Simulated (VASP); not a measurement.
# InSe with r2SCAN: from relaxation to properties, part 2 of 5

What structure and properties does r2SCAN give InSe, and how near are they to the measured ones? The start is a cell from a database of measured crystal structures.

VASP 6.6.1; r2SCAN; plane waves and PAW (In_d, Se).

So far, gap on the k-mesh (eV): step 2 (relaxing cell and atoms (r2SCAN)) 0.896. The relaxed cell has a = 4.046, c = 17.330 Å (conventional setting).

The database entry behind the starting cell differs from later determinations by our own check (c about 1.7 % long), so it need not match the best structure at ambient conditions.

### 3. Second relaxation

A relaxation keeps the plane waves of the cell it began with, so it is repeated from the new cell, on a basis made for it.

INCAR reads:

```
SYSTEM = InSe
PREC = Accurate
ENCUT = 400
EDIFF = 1E-06
NELM = 100
ISMEAR = 0
SIGMA = 0.05
LREAL = .FALSE.
ALGO = Normal
METAGGA = R2SCAN
LASPH = .TRUE.
NBANDS = 47
LORBIT = 11
LWAVE = .FALSE.
LCHARG = .FALSE.
KPAR = 4
IBRION = 2
NSW = 60
ISIF = 3
EDIFFG = -0.01
```

POSCAR reads:

```
InSe
1.0
    4.0456733163      0.0000000000      0.0000000000
   -2.0228366581      3.5036558673      0.0000000000
    0.0000000000      0.0000000000     17.3295951899
In Se
4 4
Direct
    0.3333333333      0.6666666667      0.1692908046
    0.6666666667      0.3333333333      0.6692908046
    0.3333333333      0.6666666667      0.3307091954
    0.6666666667      0.3333333333      0.8307091954
    0.3333333333      0.6666666667      0.5966798969
    0.6666666667      0.3333333333      0.0966798969
    0.3333333333      0.6666666667      0.9033201031
    0.6666666667      0.3333333333      0.4033201031
```

KPOINTS reads:

```
Automatic mesh
0
Gamma
6 6 2
0 0 0
```

Potentials, in the order of the species: In_d and Se (PBE family, release 64).

Command:

```bash
$ mpirun -np 4 vasp_std
```

What it wrote:

```text
[banner, memory and clock lines left out]
running    4 mpi-ranks, on    1 nodes
 distrk:  each k-point on    1 cores,    4 groups
 distr:  one band on    1 cores,    1 groups

 POSCAR found type information on POSCAR InSe
 POSCAR found :  2 types and       8 ions
 [... a notice as in an earlier step ...]

 LDA part: xc-table for (None), standard interpolation
 POSCAR, INCAR and KPOINTS ok, starting setup
 FFT: planning ... GRIDC
 FFT: planning ... GRID_SOFT
 FFT: planning ... GRID
 WAVECAR not read
 entering main loop
       N       E                     dE             d eps       ncg     rms          rms(c)
DAV:   1     0.591671426252E+03    0.59167E+03   -0.30273E+04  1332   0.153E+03
DAV:   2    -0.612991469407E+02   -0.65297E+03   -0.63517E+03  1316   0.420E+02
DAV:   3    -0.161063439411E+03   -0.99764E+02   -0.96574E+02  1583   0.186E+02
DAV:   4    -0.167390581157E+03   -0.63271E+01   -0.62822E+01  1545   0.467E+01
DAV:   5    -0.167665525153E+03   -0.27494E+00   -0.27482E+00  1751   0.920E+00    0.128E+01
DAV:   6    -0.152846652089E+03    0.14819E+02   -0.65985E+00  1681   0.406E+01    0.680E+00
DAV:   7    -0.152919488508E+03   -0.72836E-01   -0.18455E+00  1593   0.636E+00    0.325E+00
DAV:   8    -0.152949878762E+03   -0.30390E-01   -0.78976E-02  1888   0.247E+00    0.921E-01
DAV:   9    -0.152947236472E+03    0.26423E-02   -0.29192E-02  1570   0.971E-01    0.340E-01
DAV:  10    -0.152948124968E+03   -0.88850E-03   -0.34612E-03  1775   0.432E-01    0.222E-01
DAV:  11    -0.152948424206E+03   -0.29924E-03   -0.55620E-04  1792   0.126E-01    0.168E-01
DAV:  12    -0.152948438920E+03   -0.14713E-04   -0.70942E-05  1813   0.588E-02    0.512E-02
DAV:  13    -0.152948404270E+03    0.34650E-04   -0.89731E-05  1649   0.532E-02    0.234E-02
DAV:  14    -0.152948405456E+03   -0.11863E-05   -0.50174E-06  1308   0.125E-02    0.266E-02
DAV:  15    -0.152948405349E+03    0.10726E-06   -0.44055E-07   954   0.604E-03
   1 F= -.15294841E+03 E0= -.15294841E+03  d E =-.152948E+03
 curvature:   0.00 expect dE= 0.000E+00 dE for cont linesearch  0.000E+00
 trial: gam= 0.00000 g(F)=  0.378E-06 g(S)=  0.664E-04 ort = 0.000E+00 (trialstep = 0.100E+01)
 search vector abs. value=  0.668E-04
 bond charge predicted
       N       E                     dE             d eps       ncg     rms          rms(c)
DAV:   1    -0.152948616813E+03   -0.21136E-03   -0.74053E-03  1501   0.449E-01    0.809E-02
DAV:   2    -0.152948509727E+03    0.10709E-03   -0.31453E-04  1902   0.186E-01    0.480E-02
DAV:   3    -0.152948455753E+03    0.53975E-04   -0.70477E-05  1552   0.674E-02    0.187E-02
DAV:   4    -0.152948450626E+03    0.51261E-05   -0.28917E-05  1884   0.312E-02    0.102E-02
DAV:   5    -0.152948450285E+03    0.34148E-06   -0.29989E-06  1231   0.132E-02
   2 F= -.15294845E+03 E0= -.15294845E+03  d E =-.449362E-04
 trial-energy change:   -0.000045  1 .order   -0.000049   -0.000067   -0.000030
 step:   1.8281(harm=  1.8281)  dis= 0.00011  next Energy=  -152.948466 (dE=-0.610E-04)
 reached required accuracy - stopping structural energy minimisation
```

The job ended after 2.5 min (4 MPI ranks of Intel Xeon 6975P-C (Granite Rapids), shared host; peak memory 1.4 GiB).

OUTCAR, selected parts (step 3):

```text
  LATTYP: Found a hexagonal cell.
 ALAT       =     4.0456733163
 C/A-ratio  =     4.2834885160

 Found     14 irreducible k-points:

   dimension x,y,z NGX =    28 NGY =   28 NGZ =  120
   dimension x,y,z NGXF=    56 NGYF=   56 NGZF=  240

   ENCUT  =  400.0 eV  29.40 Ry    5.42 a.u.   6.60  6.60 28.26*2*pi/ulx,y,z

   NELECT =      76.0000    total number of electrons

 E-fermi :   3.5737

 k-point     1 :       0.0000    0.0000    0.0000
  band No.  band energies     occupation
    ...
     34       2.0861      2.00000
     35       2.0861      2.00000
     36       2.1665      2.00000
     37       2.1665      2.00000
     38       3.3137      2.00000
     39       4.2147      0.00000
     40       5.2046      0.00000
     41       5.8869      0.00000
     42       5.9102      0.00000
     43       7.9427      0.00000
    ...

 k-point     2 :       0.1667    0.0000    0.0000
  band No.  band energies     occupation
    ...
     34       1.7597      2.00000
     35       1.7881      2.00000
     36       1.9059      2.00000
     37       2.4085      2.00000
     38       3.1072      2.00000
     39       5.3582      0.00000
     40       5.7858      0.00000
     41       6.3700      0.00000
     42       6.6156      0.00000
     43       7.3476      0.00000
    ...

  Total       -0.0210792     -0.0210792      0.0409462     -0.0000000      0.0000000     -0.0000000
  in kB       -0.1374831     -0.1374831      0.2670601     -0.0000000      0.0000000     -0.0000000
  external PRESSURE =      -0.0026354 kB  Pullay stress =       0.0000000 kB

  energy-cutoff  :      400.00
  volume of cell :      245.65
      direct lattice vectors                 reciprocal lattice vectors
     4.044672219 -0.000000000  0.000000000     0.247238823  0.142743401  0.000000000
    -2.022336110  3.502788892 -0.000000000     0.000000000  0.285486802  0.000000000
     0.000000000 -0.000000000 17.338731053    -0.000000000 -0.000000000  0.057674348

 POSITION                                       TOTAL-FORCE (eV/Angst)
 -----------------------------------------------------------------------------------
     -0.00000      2.33519      2.93523         0.000000      0.000000      0.007826
      2.02234      1.16760     11.60459        -0.000000      0.000000      0.007826
     -0.00000      2.33519      5.73414         0.000000     -0.000000     -0.007826
      2.02234      1.16760     14.40350        -0.000000      0.000000     -0.007826
     -0.00000      2.33519     10.34564        -0.000000     -0.000000     -0.001008
      2.02234      1.16760      1.67628         0.000000     -0.000000     -0.001008
     -0.00000      2.33519     15.66245        -0.000000      0.000000      0.001008
      2.02234      1.16760      6.99309         0.000000     -0.000000      0.001008
 -----------------------------------------------------------------------------------
    total drift:                               -0.000000      0.000000     -0.000000

  FREE ENERGIE OF THE ION-ELECTRON SYSTEM (eV)
  ---------------------------------------------------
  free  energy   TOTEN  =      -152.9484502849 eV

  energy  without entropy=     -152.9484502849  energy(sigma->0) =     -152.94845028

 total charge
# of ion       s       p       d       tot
------------------------------------------
    1        0.848   0.689   9.884  11.420
    2        0.848   0.689   9.884  11.420
    3        0.848   0.689   9.884  11.420
    4        0.848   0.689   9.884  11.420
    5        1.466   2.387   0.022   3.874
    6        1.466   2.387   0.022   3.874
    7        1.466   2.387   0.022   3.874
    8        1.466   2.387   0.022   3.874
--------------------------------------------------
tot          9.253  12.301  39.624  61.178

[... 4 parts as in an earlier step ...]

[... 7 further parts left out ...]
```

CONTCAR:

```
InSe
   1.00000000000000
     4.0446722193830107   -0.0000000000000143    0.0000000000000000
    -2.0223361096415302    3.5027888919382648   -0.0000000000000000
     0.0000000000000000   -0.0000000000000000   17.3387310528742518
  In              Se
     4     4
Direct
     0.3333333332999970    0.6666666667000030    0.1692873167046838
     0.6666666667000030    0.3333333332999970    0.6692873167046838
     0.3333333332999970    0.6666666667000030    0.3307126832953162
     0.6666666667000030    0.3333333332999970    0.8307126832953162
     0.3333333332999970    0.6666666667000030    0.5966781566936702
     0.6666666667000030    0.3333333332999970    0.0966781566936702
     0.3333333332999970    0.6666666667000030    0.9033218433063298
     0.6666666667000030    0.3333333332999970    0.4033218433063298
```

Little changed from the start: no atom moved by 0.005 Å and no cell edge by 0.1 %.

This step gave:

```
free energy (TOTEN)             : -152.9485 eV
Fermi energy                    : 3.574 eV
pressure                        : -2.64e-4 GPa
SCF cycles over all ionic steps : 20
gap on the k-mesh               : 0.9010 eV
least direct gap on the k-mesh  : 0.9010 eV
```

It ends with a largest force of 0.008 eV/Å and a pressure of 0.00 GPa. The volume moved by under 0.01 %, so the volume is settled.

### 4. Single point with fields (r2SCAN)

The relaxed cell gets a fresh self-consistent run, on a basis set for its own volume, to fix the density and to check the remaining stress.

INCAR: that of step 3 with these lines changed.

```diff
@@ -14,7 +14,5 @@
 LWAVE = .FALSE.
-LCHARG = .FALSE.
-KPAR = 4
-IBRION = 2
-NSW = 60
-ISIF = 3
-EDIFFG = -0.01
+LCHARG = .TRUE.
+ISIF = 2
+LELF = .TRUE.
+LVHAR = .TRUE.
```

POSCAR reads:

```
InSe
1.0
    4.0446722194      0.0000000000      0.0000000000
   -2.0223361096      3.5027888919      0.0000000000
    0.0000000000      0.0000000000     17.3387310529
In Se
4 4
Direct
    0.3333333333      0.6666666667      0.1692873167
    0.6666666667      0.3333333333      0.6692873167
    0.3333333333      0.6666666667      0.3307126833
    0.6666666667      0.3333333333      0.8307126833
    0.3333333333      0.6666666667      0.5966781567
    0.6666666667      0.3333333333      0.0966781567
    0.3333333333      0.6666666667      0.9033218433
    0.6666666667      0.3333333333      0.4033218433
```

KPOINTS is that of step 3.

Command:

```bash
$ mpirun -np 4 vasp_std
```

What it wrote:

```text
[banner, memory and clock lines left out]
running    4 mpi-ranks, on    1 nodes
 distrk:  each k-point on    4 cores,    1 groups
 distr:  one band on    1 cores,    4 groups

 POSCAR found type information on POSCAR InSe
 POSCAR found :  2 types and       8 ions
 [... a notice as in an earlier step ...]

 LDA part: xc-table for (None), standard interpolation
|                                                                             |
|           W    W    AA    RRRRR   N    N  II  N    N   GGGG   !!!           |
|           W    W   A  A   R    R  NN   N  II  NN   N  G    G  !!!           |
|           W    W  A    A  R    R  N N  N  II  N N  N  G       !!!           |
|           W WW W  AAAAAA  RRRRR   N  N N  II  N  N N  G  GGG   !            |
|           WW  WW  A    A  R   R   N   NN  II  N   NN  G    G                |
|           W    W  A    A  R    R  N    N  II  N    N   GGGG   !!!           |
|                                                                             |
|     The number of bands has been changed from the values supplied in        |
|     The orbitals not found in the WAVECAR file will be initialized with     |
|     random numbers, which is usually adequate. For correlated               |
|     calculations, however, you should redo the groundstate calculation.     |
|     I found NBANDS = 47. Now, NBANDS = 48.                                  |
|                                                                             |

 POSCAR, INCAR and KPOINTS ok, starting setup
 FFT: planning ... GRIDC
 FFT: planning ... GRID_SOFT
 FFT: planning ... GRID
 WAVECAR not read
 entering main loop
       N       E                     dE             d eps       ncg     rms          rms(c)
DAV:   1     0.590361636477E+03    0.59036E+03   -0.29876E+04  1344   0.149E+03
DAV:   2    -0.602307658790E+02   -0.65059E+03   -0.62991E+03  1352   0.416E+02
DAV:   3    -0.161233604251E+03   -0.10100E+03   -0.97971E+02  1648   0.183E+02
DAV:   4    -0.167414418184E+03   -0.61808E+01   -0.61392E+01  1608   0.459E+01
DAV:   5    -0.167665451755E+03   -0.25103E+00   -0.25089E+00  1808   0.888E+00    0.126E+01
DAV:   6    -0.152847807285E+03    0.14818E+02   -0.65279E+00  1728   0.398E+01    0.680E+00
DAV:   7    -0.152920548941E+03   -0.72742E-01   -0.18103E+00  1592   0.625E+00    0.324E+00
DAV:   8    -0.152950195596E+03   -0.29647E-01   -0.76955E-02  1896   0.240E+00    0.912E-01
DAV:   9    -0.152947369562E+03    0.28260E-02   -0.28100E-02  1600   0.966E-01    0.344E-01
DAV:  10    -0.152948217703E+03   -0.84814E-03   -0.32972E-03  1744   0.404E-01    0.240E-01
DAV:  11    -0.152948519901E+03   -0.30220E-03   -0.53554E-04  1896   0.118E-01    0.189E-01
DAV:  12    -0.152948529463E+03   -0.95618E-05   -0.68631E-05  1760   0.557E-02    0.564E-02
DAV:  13    -0.152948486309E+03    0.43153E-04   -0.11433E-04  1592   0.595E-02    0.267E-02
DAV:  14    -0.152948487791E+03   -0.14821E-05   -0.63599E-06  1344   0.143E-02    0.307E-02
DAV:  15    -0.152948487647E+03    0.14414E-06   -0.54846E-07   832   0.631E-03
   1 F= -.15294849E+03 E0= -.15294849E+03  d E =-.731894E-15
```

The job ended after 91 s (4 MPI ranks; peak memory 0.79 GiB).

From OUTCAR (step 4):

```text
  LATTYP: Found a hexagonal cell.
 ALAT       =     4.0446722194
 C/A-ratio  =     4.2868074624

 Found     14 irreducible k-points:

   k-points           NKPTS =     14   k-points in BZ     NKDIM =     14   number of bands    NBANDS=     48

   ENCUT  =  400.0 eV  29.40 Ry    5.42 a.u.   6.60  6.60 28.28*2*pi/ulx,y,z

   NELECT =      76.0000    total number of electrons

 E-fermi :   3.5737

 k-point     1 :       0.0000    0.0000    0.0000
  band No.  band energies     occupation
    ...
     34       2.0863      2.00000
     35       2.0863      2.00000
     36       2.1667      2.00000
     37       2.1667      2.00000
     38       3.3138      2.00000
     39       4.2145      0.00000
     40       5.2045      0.00000
     41       5.8867      0.00000
     42       5.9100      0.00000
     43       7.9427      0.00000
    ...

 k-point     2 :       0.1667   -0.0000    0.0000
  band No.  band energies     occupation
    ...
     34       1.7599      2.00000
     35       1.7883      2.00000
     36       1.9061      2.00000
     37       2.4085      2.00000
     38       3.1073      2.00000
     39       5.3582      0.00000
     40       5.7858      0.00000
     41       6.3699      0.00000
     42       6.6155      0.00000
     43       7.3475      0.00000
    ...

  Total       -0.0119849     -0.0119849      0.0340369     -0.0000000      0.0000000      0.0000000
  in kB       -0.0781680     -0.0781680      0.2219964     -0.0000000      0.0000000      0.0000000
  external PRESSURE =       0.0218868 kB  Pullay stress =       0.0000000 kB

  energy-cutoff  :      400.00
  volume of cell :      245.65
      direct lattice vectors                 reciprocal lattice vectors
     4.044672219  0.000000000  0.000000000     0.247238823  0.142743401  0.000000000
    -2.022336110  3.502788892  0.000000000     0.000000000  0.285486802  0.000000000
     0.000000000  0.000000000 17.338731053     0.000000000  0.000000000  0.057674348

 POSITION                                       TOTAL-FORCE (eV/Angst)
 -----------------------------------------------------------------------------------
     -0.00000      2.33519      2.93523        -0.000000      0.000000      0.006561
      2.02234      1.16760     11.60459         0.000000     -0.000000      0.006561
     -0.00000      2.33519      5.73414        -0.000000      0.000000     -0.006561
      2.02234      1.16760     14.40350        -0.000000     -0.000000     -0.006561
     -0.00000      2.33519     10.34564         0.000000     -0.000000     -0.000206
      2.02234      1.16760      1.67628        -0.000000     -0.000000     -0.000206
     -0.00000      2.33519     15.66245         0.000000     -0.000000      0.000206
      2.02234      1.16760      6.99309        -0.000000     -0.000000      0.000206
 -----------------------------------------------------------------------------------
    total drift:                               -0.000000      0.000000      0.000000

  FREE ENERGIE OF THE ION-ELECTRON SYSTEM (eV)
  ---------------------------------------------------
  free  energy   TOTEN  =      -152.9484876474 eV

  energy  without entropy=     -152.9484876474  energy(sigma->0) =     -152.94848765

 total charge
# of ion       s       p       d       tot
------------------------------------------
    1        0.848   0.689   9.884  11.420
    2        0.848   0.689   9.884  11.420
    3        0.848   0.689   9.884  11.420
    4        0.848   0.689   9.884  11.420
    5        1.466   2.387   0.022   3.874
    6        1.466   2.387   0.022   3.874
    7        1.466   2.387   0.022   3.874
    8        1.466   2.387   0.022   3.874
--------------------------------------------------
tot          9.253  12.301  39.624  61.179

[... 4 parts as in an earlier step ...]

[... 6 further parts left out ...]
```

Numbers from this step:

* SCF cycles: 15
* bands: 48
* pressure: 0.002189 GPa
* gap on the k-mesh: 0.9007 eV
* least direct gap on the k-mesh: 0.9007 eV

Valence electrons inside each PAW sphere by angular momentum. Sphere charges, by row:

| atom | s (e) | p (e) | d (e) | tot (e) |
| --- | --- | --- | --- | --- |
| In1 | 0.848 | 0.689 | 9.884 | 11.42 |
| In2 | 0.848 | 0.689 | 9.884 | 11.42 |
| In3 | 0.848 | 0.689 | 9.884 | 11.42 |
| In4 | 0.848 | 0.689 | 9.884 | 11.42 |
| Se5 | 1.466 | 2.387 | 0.022 | 3.874 |
| Se6 | 1.466 | 2.387 | 0.022 | 3.874 |
| Se7 | 1.466 | 2.387 | 0.022 | 3.874 |
| Se8 | 1.466 | 2.387 | 0.022 | 3.874 |

ELF in the ac plane at fractional y = 0.333, with atoms of In and Se within 0.2 Å of it. It is the smooth field of the valence electrons, not physical close to the nuclei.

Ten even steps from '0' (0.01) to '9' (0.89), each cell a mean:
```
23442100000000
67876521000024
67777532222224
34554222000122
21112232101232
20002455555554
20002344434444
22222232000132
46665322101222
77887532111124
57776410000013
01221000111100
10001368999864
51004799999998
52114799756898
32112478888875
22222222333322
34543210000001
34443210000001
22222234555432
32113588888886
62115899756898
41003799999998
00000145787642
```
Columns run along a (4.0 Å), rows up along c (17.3 Å). Atoms in or near the plane, at fractional coordinates: In at (0.67, 0.67), In at (0.67, 0.83), Se at (0.67, 0.10), Se at (0.67, 0.40).

Valence density in the ac plane at fractional y = 0.333, with atoms of In and Se within 0.2 Å of it. It is the smooth field of the valence electrons, not physical close to the nuclei.

Ten steps, logarithmic in the rise over the least value, from '0' (0.02 × 1e0 e/Å³) to '9' (8.83 × 1e0 e/Å³), each cell a mean:
```
00000000000000
12222110000011
22222222344322
22222246999753
11001246898742
00000122343321
00000123555421
11111247999853
22222236888643
22322222222222
11211100000001
00000000000000
00000012233211
10001234444442
21112344423443
22222233444332
12221111111111
11111000000000
11111000000000
12222111222111
22222234444433
21112344303443
10001134444432
00000011222110
```
Columns run along a (4.0 Å), rows up along c (17.3 Å). Atoms in or near the plane, at fractional coordinates: In at (0.67, 0.67), In at (0.67, 0.83), Se at (0.67, 0.10), Se at (0.67, 0.40).

Electrostatic potential energy in the ac plane at fractional y = 0.333, with atoms of In and Se within 0.2 Å of it. With pseudopotentials it is smooth inside the atoms' cores, unlike the true potential.

Values in eV, 24 rows by 14 columns, each cell a mean:
```
  5   4   4   4   4   5   5   5   5   5   5   5   5   5
  2   1   1   1   2   3   3   3   3   2   3   3   3   3
  1   0  -1  -1   0   1  -1  -6 -14 -18 -16  -9  -2   0
  0   1   2   2   0  -2 -19 -47 -64 -66 -65 -57 -26  -6
  0   2   3   3   1  -1 -16 -41 -60 -63 -61 -51 -22  -5
  2   3   3   3   3   2   0  -3  -8 -11  -9  -5  -1   1
  2   3   3   3   2   1  -2  -9 -20 -25 -22 -14  -4   0
  0   2   3   2   1  -2 -21 -51 -65 -67 -66 -60 -28  -7
  0   1   1   1   0  -1 -13 -35 -55 -59 -56 -45 -18  -4
  1   0  -1  -1   0   1   0  -1  -5  -7  -6  -3   0   1
  3   2   2   2   3   3   4   4   4   3   4   4   4   4
  5   5   5   5   5   5   5   5   5   5   5   5   5   5
  5   5   5   5   5   4   3   2   0  -1   0   1   3   4
  3   4   4   4   3   1  -7 -25 -39 -37 -38 -33 -10  -1
  1   1   1   1   1  -1 -13 -38 -43 -31 -39 -45 -19  -3
 -1  -2  -2  -2  -1   0  -1  -5 -13 -17 -15  -8  -1   0
  0  -1  -2  -2  -1   1   2   3   3   3   3   3   2   1
  2   2   1   1   2   2   3   3   4   4   4   4   3   3
  2   1   1   1   1   2   3   3   4   4   4   4   3   2
 -1  -2  -3  -2  -1   0   2   2   2   2   2   2   2   1
  0  -1  -2  -1  -1   0  -3 -12 -26 -30 -28 -18  -4  -1
  1   2   2   2   2  -1 -14 -42 -41 -26 -37 -47 -21  -3
  3   4   4   4   4   2  -3 -14 -28 -31 -30 -21  -4   1
  5   5   5   5   5   5   4   4   3   2   3   3   4   5
```
Columns run along a (4.0 Å; values clipped at the 3rd and 97th percentile), rows up along c (17.3 Å). Atoms in or near the plane, at fractional coordinates: In at (0.67, 0.67), In at (0.67, 0.83), Se at (0.67, 0.10), Se at (0.67, 0.40).

In this run the pressure is 0.00 GPa, small enough to go on.

(Continued in part 3 of 5.)

[Lines on the potential files, build, host, timing and source positions are cut from VASP's logs without a mark.]

[Logs are printed without paths, hosts, clocks, repeated set-up lines and the standing remarks that a program may print on its own settings, such as how far it seeks lower states.]

[Hosts, paths, dates, database ids (printed as entryN), source tags and the programs' standing remarks are cut or masked in the printed files.]

[A measured line is paired with the nearest computed mode of its activity, which favours agreement.]

[In band tables of VASP the shares of atoms and orbitals are scaled to a sum of 1 inside the atoms' spheres.]
